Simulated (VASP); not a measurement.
All values below come from AM05 GGA, VASP's PBE PAW potentials (set 64) (plane waves; VASP).

VASP input:

**POSCAR**
```
PbI2
1
    2.2997601633    -3.9833016101    -0.0000000000
    2.2997601633     3.9833016101     0.0000000000
   -0.0000000000    -0.0000000000     8.1017044464
Pb I
1 2
Direct
  0.0000000000   0.0000000000   0.0000000000
  0.3333330000   0.6666670000   0.2280580352
  0.6666670000   0.3333330000   0.7719419648
```

File KPOINTS:
```
Automatic
0
G
5 5 3
```

### INCAR
```
# general
SYSTEM  = PbI2
PREC    = Accurate
ENCUT   = 520   # plane-wave cut-off (eV)
LREAL   = .FALSE.   # projection in real space or not
LASPH   = .TRUE.   # aspherical one-centre terms

# electronic loop
EDIFF   = 1E-6   # SCF stop (eV)
NELM    = 100   # most electronic steps
ALGO    = Normal   # blocked Davidson
LMAXMIX = 4   # l cut-off of mixed one-centre charges

# smearing
ISMEAR  = 0
SIGMA   = 0.05

# functional
GGA     = AM

# ions
IBRION  = 2   # conjugate gradients
NSW     = 60   # most ionic steps
ISIF    = 3
EDIFFG  = -0.02

# output
LWAVE   = .FALSE.
LCHARG  = .FALSE.
```

POTCAR, in this order: Pb_d I (PBE.64 set). Program: vasp_std.

Without a dispersion term in the relaxation, distances and binding between the weakly bound layers, chains or molecules are unreliable, and so is what depends on them.

Problem. Predict the energy per atom (σ→0), volume per atom.

Solution. 
```
Item                            Value
---------------------  --------------
energy per atom (σ→0)  -2.882 eV/atom
volume per atom        49.93 Å^3/atom
```

### OSZICAR
```
...
   5 F= -.86457451E+01 E0= -.86457451E+01  d E =-.476327E-04
       N       E                     dE             d eps       ncg     rms          rms(c)
DAV:   1    -0.864577755009E+01   -0.32182E-04   -0.19925E-02   432   0.715E-01    0.448E-02
DAV:   2    -0.864584082034E+01   -0.63270E-04   -0.80219E-04   444   0.177E-01    0.144E-02
DAV:   3    -0.864583880941E+01    0.20109E-05   -0.19756E-05   544   0.430E-02    0.111E-02
DAV:   4    -0.864583764872E+01    0.11607E-05   -0.29359E-06   348   0.174E-02    0.533E-03
DAV:   5    -0.864583768252E+01   -0.33804E-07   -0.92220E-07   226   0.789E-03
   6 F= -.86458377E+01 E0= -.86458377E+01  d E =-.140179E-03
```

The compound is PbI2 in the 1T layered structure. This run relaxes it. Symmetry was kept, so distortions that lower it aren't found. The start is the result of an earlier pass.
